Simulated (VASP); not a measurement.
Computed with PBE GGA, VASP's PBE PAW potentials (set 64) (plane waves; VASP 6.6.1).

VASP input:

**KPOINTS**
```
Automatic mesh
0
Gamma
4 4 4
0 0 0
```

**QPOINTS**
```
k-points along high-symmetry lines
13
Line-mode
Cartesian
  0.000000   0.000000   0.000000 ! GAMMA
  0.000000   0.279842   0.000000 ! X

  0.000000   0.279842   0.000000 ! X
  0.069961   0.279842   0.069961 ! U

  0.209882   0.209882   0.000000 ! K
  0.000000   0.000000   0.000000 ! GAMMA

  0.000000   0.000000   0.000000 ! GAMMA
  0.139921   0.139921   0.139921 ! L

  0.139921   0.139921   0.139921 ! L
  0.139921   0.279842   0.000000 ! W

  0.139921   0.279842   0.000000 ! W
  0.000000   0.279842   0.000000 ! X
```

POSCAR:
```
C
1
    0.0000000000     5.3601649173     5.3601649173
    5.3601649173     0.0000000000     5.3601649173
    5.3601649173     5.3601649173     0.0000000000
C
54
Direct
  0.0000000000   0.0000000000   0.0000000000
  0.0000000000   0.0000000000   0.3333333333
  0.0000000000   0.0000000000   0.6666666667
  0.0000000000   0.3333333333   0.0000000000
  0.0000000000   0.3333333333   0.3333333333
  0.0000000000   0.3333333333   0.6666666667
  0.0000000000   0.6666666667   0.0000000000
  0.0000000000   0.6666666667   0.3333333333
  0.0000000000   0.6666666667   0.6666666667
  0.3333333333   0.0000000000   0.0000000000
  0.3333333333   0.0000000000   0.3333333333
  0.3333333333   0.0000000000   0.6666666667
  0.3333333333   0.3333333333   0.0000000000
  0.3333333333   0.3333333333   0.3333333333
  0.3333333333   0.3333333333   0.6666666667
  0.3333333333   0.6666666667   0.0000000000
  0.3333333333   0.6666666667   0.3333333333
  0.3333333333   0.6666666667   0.6666666667
  0.6666666667   0.0000000000   0.0000000000
  0.6666666667   0.0000000000   0.3333333333
  0.6666666667   0.0000000000   0.6666666667
  0.6666666667   0.3333333333   0.0000000000
  0.6666666667   0.3333333333   0.3333333333
  0.6666666667   0.3333333333   0.6666666667
  0.6666666667   0.6666666667   0.0000000000
  0.6666666667   0.6666666667   0.3333333333
  0.6666666667   0.6666666667   0.6666666667
  0.0833333333   0.0833333333   0.0833333333
  0.0833333333   0.0833333333   0.4166666667
  0.0833333333   0.0833333333   0.7500000000
  0.0833333333   0.4166666667   0.0833333333
  0.0833333333   0.4166666667   0.4166666667
  0.0833333333   0.4166666667   0.7500000000
  0.0833333333   0.7500000000   0.0833333333
  0.0833333333   0.7500000000   0.4166666667
  0.0833333333   0.7500000000   0.7500000000
  0.4166666667   0.0833333333   0.0833333333
  0.4166666667   0.0833333333   0.4166666667
  0.4166666667   0.0833333333   0.7500000000
  0.4166666667   0.4166666667   0.0833333333
  0.4166666667   0.4166666667   0.4166666667
  0.4166666667   0.4166666667   0.7500000000
  0.4166666667   0.7500000000   0.0833333333
  0.4166666667   0.7500000000   0.4166666667
  0.4166666667   0.7500000000   0.7500000000
  0.7500000000   0.0833333333   0.0833333333
  0.7500000000   0.0833333333   0.4166666667
  0.7500000000   0.0833333333   0.7500000000
  0.7500000000   0.4166666667   0.0833333333
  0.7500000000   0.4166666667   0.4166666667
  0.7500000000   0.4166666667   0.7500000000
  0.7500000000   0.7500000000   0.0833333333
  0.7500000000   0.7500000000   0.4166666667
  0.7500000000   0.7500000000   0.7500000000
```

INCAR:
```
SYSTEM  =  C
PREC  =  Accurate; ENCUT  =  520; LREAL  =  .False.
LASPH  =  .True.
EDIFF  =  1E-7; NELM  =  100; ALGO  =  Normal
ISMEAR  =  0; SIGMA  =  0.05
GGA  =  PE
IBRION  =  6; NSW  =  1; ISIF  =  2
POTIM  =  0.015; NFREE  =  2
LWAVE  =  .False.; LCHARG  =  .False.
LPHON_DISPERSION  =  .True.
```

POTCAR, in this order: C (PBE.64 set). Program: vasp_std.

The run wrote:

**OSZICAR**
```
       N       E                     dE             d eps       ncg     rms          rms(c)
DAV:   1     0.735210191799E+03    0.73521E+03   -0.11675E+05  2176   0.156E+03
DAV:   2    -0.452959232731E+03   -0.11882E+04   -0.11482E+04  2720   0.296E+02
DAV:   3    -0.506948550210E+03   -0.53989E+02   -0.53643E+02  2640   0.624E+01
DAV:   4    -0.507950207994E+03   -0.10017E+01   -0.99847E+00  2720   0.884E+00
DAV:   5    -0.507973425758E+03   -0.23218E-01   -0.23191E-01  2632   0.131E+00    0.287E+01
DAV:   6    -0.495251452570E+03    0.12722E+02   -0.90715E+00  2456   0.764E+00    0.171E+01
DAV:   7    -0.490984196393E+03    0.42673E+01   -0.10913E+01  2384   0.856E+00    0.372E+00
DAV:   8    -0.491017677959E+03   -0.33482E-01   -0.24719E-01  2600   0.128E+00    0.180E-01
DAV:   9    -0.491018741185E+03   -0.10632E-02   -0.39108E-03  2712   0.184E-01    0.779E-02
DAV:  10    -0.491019242287E+03   -0.50110E-03   -0.43101E-04  2544   0.698E-02    0.192E-02
DAV:  11    -0.491019237707E+03    0.45799E-05   -0.32755E-05  2600   0.170E-02    0.232E-03
DAV:  12    -0.491019238276E+03   -0.56871E-06   -0.72925E-07  2624   0.257E-03    0.117E-03
DAV:  13    -0.491019238194E+03    0.82082E-07   -0.65896E-08  1704   0.743E-04
   1 F= -.49101924E+03 E0= -.49101924E+03  d E =-.208915E-19
 Found     1 degrees of freedom:
       N       E                     dE             d eps       ncg     rms          rms(c)
DAV:   1    -0.491013827723E+03    0.54106E-02   -0.51398E-01  5232   0.213E+00    0.133E-01
DAV:   2    -0.491014375670E+03   -0.54795E-03   -0.78458E-03  5984   0.249E-01    0.845E-02
DAV:   3    -0.491014277689E+03    0.97981E-04   -0.38984E-04  5896   0.650E-02    0.345E-02
DAV:   4    -0.491014276845E+03    0.84455E-06   -0.92567E-05  5920   0.268E-02    0.150E-02
DAV:   5    -0.491014276785E+03    0.59954E-07   -0.67802E-06  5920   0.792E-03    0.494E-03
DAV:   6    -0.491014276624E+03    0.16100E-06   -0.17006E-06  6032   0.416E-03    0.169E-03
DAV:   7    -0.491014276649E+03   -0.25253E-07   -0.18813E-07  4048   0.119E-03
   2 F= -.49101428E+03 E0= -.49101428E+03  d E =-.892741E-16
       N       E                     dE             d eps       ncg     rms          rms(c)
DAV:   1    -0.491013281153E+03    0.99547E-03   -0.15589E+00  5040   0.359E+00    0.265E-01
DAV:   2    -0.491014626167E+03   -0.13450E-02   -0.24046E-02  6032   0.431E-01    0.164E-01
DAV:   3    -0.491014271667E+03    0.35450E-03   -0.18079E-03  5912   0.138E-01    0.529E-02
DAV:   4    -0.491014276661E+03   -0.49944E-05   -0.36492E-04  5888   0.527E-02    0.302E-02
DAV:   5    -0.491014277328E+03   -0.66642E-06   -0.36848E-05  5920   0.172E-02    0.882E-03
DAV:   6    -0.491014276552E+03    0.77582E-06   -0.63353E-06  5880   0.772E-03    0.391E-03
DAV:   7    -0.491014276655E+03   -0.10338E-06   -0.59916E-07  5768   0.206E-03    0.798E-04
DAV:   8    -0.491014276657E+03   -0.13715E-08   -0.30575E-08  3384   0.567E-04
   3 F= -.49101428E+03 E0= -.49101428E+03  d E =-.267833E-14
```

### OUTCAR
```
------------------------ aborting loop because EDIFF is reached ----------------------------------------
  FORCE on cell =-STRESS in cart. coord.  units (eV):
  Direction    XX          YY          ZZ          XY          YZ          ZX
  --------------------------------------------------------------------------------------
  Total       -0.0472147     -0.0411166     -0.0411166      0.0000000     -0.0435200      0.0000000
  in kB       -0.2455974     -0.2138765     -0.2138765      0.0000000     -0.2263786      0.0000000
  external PRESSURE =      -0.2244501 kB  Pullay stress =       0.0000000 kB
  volume of cell :      308.01
      direct lattice vectors                 reciprocal lattice vectors
     0.000000000  5.360164917  5.360164917    -0.093280712  0.093280712  0.093280712
     5.360164917  0.000000000  5.360164917     0.093280712 -0.093280712  0.093280712
     5.360164917  5.360164917  0.000000000     0.093280712  0.093280712 -0.093280712
 POSITION                                       TOTAL-FORCE (eV/Angst)
 -----------------------------------------------------------------------------------
     -0.01500      0.00000      0.00000         0.661992     -0.000000     -0.000000
      1.78672      1.78672      0.00000        -0.023099     -0.024524     -0.009746
      3.57344      3.57344      0.00000        -0.023632     -0.025190      0.009861
      1.78672      0.00000      1.78672        -0.023099     -0.009746     -0.024524
      3.57344      1.78672      1.78672        -0.000906     -0.000678     -0.000678
      5.36016      3.57344      1.78672         0.023067      0.009927     -0.009927
      3.57344      0.00000      3.57344        -0.023632      0.009861     -0.025190
      5.36016      1.78672      3.57344         0.023067     -0.009927      0.009927
      7.14689      3.57344      3.57344        -0.000920     -0.000641     -0.000641
      0.00000      1.78672      1.78672         0.022842      0.009668      0.009668
      1.78672      3.57344      1.78672        -0.000911     -0.000639      0.000639
      3.57344      5.36016      1.78672        -0.023632     -0.009861      0.025190
      1.78672      1.78672      3.57344        -0.000911      0.000639     -0.000639
      3.57344      3.57344      3.57344        -0.000906      0.000678      0.000678
      5.36016      5.36016      3.57344        -0.001002     -0.000000      0.000044
      3.57344      1.78672      5.36016        -0.023632      0.025190     -0.009861
      5.36016      3.57344      5.36016        -0.001002      0.000044     -0.000000
      7.14689      5.36016      5.36016        -0.001773     -0.000000     -0.000000
      0.00000      3.57344      3.57344         0.022842     -0.009668     -0.009668
      1.78672      5.36016      3.57344        -0.023099      0.009746      0.024524
      3.57344      7.14689      3.57344        -0.000902     -0.000680      0.000680
      1.78672      3.57344      5.36016        -0.023099      0.024524      0.009746
      3.57344      5.36016      5.36016        -0.001671     -0.000000     -0.000000
      5.36016      7.14689      5.36016        -0.001002     -0.000044      0.000000
      3.57344      3.57344      7.14689        -0.000902      0.000680     -0.000680
      5.36016      5.36016      7.14689        -0.001002      0.000000     -0.000044
      7.14689      7.14689      7.14689        -0.000920      0.000641      0.000641
      0.89336      0.89336      0.89336        -0.135609     -0.030197     -0.030197
      2.68008      2.68008      0.89336        -0.002099     -0.002334      0.000037
      4.46680      4.46680      0.89336        -0.140056     -0.034514      0.034514
      2.68008      0.89336      2.68008        -0.002099      0.000037     -0.002334
      4.46680      2.68008      2.68008        -0.009963     -0.000000     -0.000000
      6.25353      4.46680      2.68008         0.002511      0.000475      0.001370
      4.46680      0.89336      4.46680        -0.140056      0.034514     -0.034514
      6.25353      2.68008      4.46680         0.002511      0.001370      0.000475
      8.04025      4.46680      4.46680         0.000647      0.001407      0.001407
      0.89336      2.68008      2.68008        -0.009699     -0.000000     -0.000000
      2.68008      4.46680      2.68008        -0.002099     -0.000037      0.002334
      4.46680      6.25353      2.68008         0.002665      0.000375     -0.001386
      2.68008      2.68008      4.46680        -0.002099      0.002334     -0.000037
      4.46680      4.46680      4.46680         0.000718      0.000272      0.000272
      6.25353      6.25353      4.46680         0.000749      0.000303     -0.000303
      4.46680      2.68008      6.25353         0.002665     -0.001386      0.000375
      6.25353      4.46680      6.25353         0.000749     -0.000303      0.000303
      8.04025      6.25353      6.25353         0.000647     -0.001407     -0.001407
      0.89336      4.46680      4.46680        -0.135609      0.030197      0.030197
      2.68008      6.25353      4.46680         0.000741      0.001350     -0.001350
      4.46680      8.04025      4.46680         0.002665      0.001386     -0.000375
      2.68008      4.46680      6.25353         0.000741     -0.001350      0.001350
      4.46680      6.25353      6.25353         0.000718     -0.000272     -0.000272
      6.25353      8.04025      6.25353         0.002511     -0.001370     -0.000475
      4.46680      4.46680      8.04025         0.002665     -0.000375      0.001386
      6.25353      6.25353      8.04025         0.002511     -0.000475     -0.001370
      8.04025      8.04025      8.04025         0.000820     -0.000000     -0.000000
 -----------------------------------------------------------------------------------
    total drift:                               -0.000069     -0.000000     -0.000000
  FREE ENERGIE OF THE ION-ELECTRON SYSTEM (eV)
  ---------------------------------------------------
  free  energy   TOTEN  =      -491.0142766568 eV

  energy  without entropy=     -491.0142766568  energy(sigma->0) =     -491.01427666
```
(Selected blocks of OUTCAR.)

The cell is a supercell, built from C (diamond).
